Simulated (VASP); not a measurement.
Input of a VASP 6.6.1 run:

Contents of INCAR:

```
SYSTEM = RuRh
PREC     = Accurate       ! precision mode
ENCUT    = 520            ! plane-wave cutoff, eV
EDIFF    = 1E-7           ! SCF threshold, eV
ISMEAR   = 1              ! smearing method
SIGMA    = 0.1            ! smearing width, eV
LREAL    = .FALSE.        ! projectors in reciprocal space
LASPH    = .TRUE.         ! aspherical terms in the spheres
NELM     = 120            ! most SCF steps
ALGO     = Normal         ! electronic algorithm
ISIF     = 2              ! what is computed and relaxed
LWAVE    = .FALSE.        ! write WAVECAR
LCHARG   = .FALSE.        ! write CHGCAR
LDIPOL   = .TRUE.       
IDIPOL   = 3            
DIPOL    = 0.5 0.5 0.499
GGA      = PE             ! functional
IVDW     = 12             ! dispersion correction
IBRION   = 2              ! ionic algorithm
NSW      = 90             ! ionic steps
EDIFFG   = -0.02          ! ionic threshold
KPAR     = 2
```

File KPOINTS:

```
regular mesh
0
G
  14 14 1
  0 0 0
```

POSCAR

```
RuRh
1.0
    2.6979127300      0.0000000000      0.0000000000
   -1.3489563700      2.3364609300      0.0000000000
    0.0000000000      0.0000000000     27.7128158800
Ru Rh
4 4
Selective dynamics
Direct
    0.3333330000      0.6666670000      0.2165063300  F F F
    0.6666670000      0.3333330000      0.2934112100  T T T
    0.3333330000      0.6666670000      0.3703160900  T T T
    0.6666670000      0.3333330000      0.4472209700  T T T
    0.6666670000      0.3333330000      0.5482572500  T T T
    0.3333340000      0.6666660000      0.6266681900  T T T
    0.0000000000      1.0000000000      0.7050827400  T T T
    0.6666670000      0.3333330000      0.7834936700  T T T
```

Potentials or basis: VASP PAW PBE potentials, release 64 (Ru_pv, Rh_pv).

Command:

```console
$ cat potpaw_PBE.64/Ru_pv/POTCAR potpaw_PBE.64/Rh_pv/POTCAR > POTCAR
$ mpirun -np 2 vasp_std > vasp.out
```

**Question.** Estimate the band gap on the k mesh.

**Answer.** None (metal or under the smearing width).

**Question.** Predict the energy gained by relaxing.

**Answer.** 39.8 meV/atom.

**Question.** Estimate the dispersion energy per atom.

**Answer.** -0.545 eV.

Final structure:
```
CELL_PARAMETERS angstrom
2.69791 0.00000 0.00000
-1.34896 2.33646 0.00000
0.00000 0.00000 27.71282
ATOMIC_POSITIONS crystal
Ru 0.33333 0.66667 0.21651
Ru 0.66667 0.33333 0.29178
Ru 0.33333 0.66667 0.36841
Ru 0.66667 0.33333 0.44435
Rh 0.66667 0.33333 0.53273
Rh 0.33333 0.66667 0.61171
Rh 0.00000 0.00000 0.69040
Rh 0.66667 0.33333 0.76792
```

Cost: the PBE+D3(BJ) relaxation behind this (8 atoms in its input) needed 1.8 h on 2 MPI ranks of Intel Xeon Platinum 8488C (Sapphire Rapids). The host was shared with other jobs.
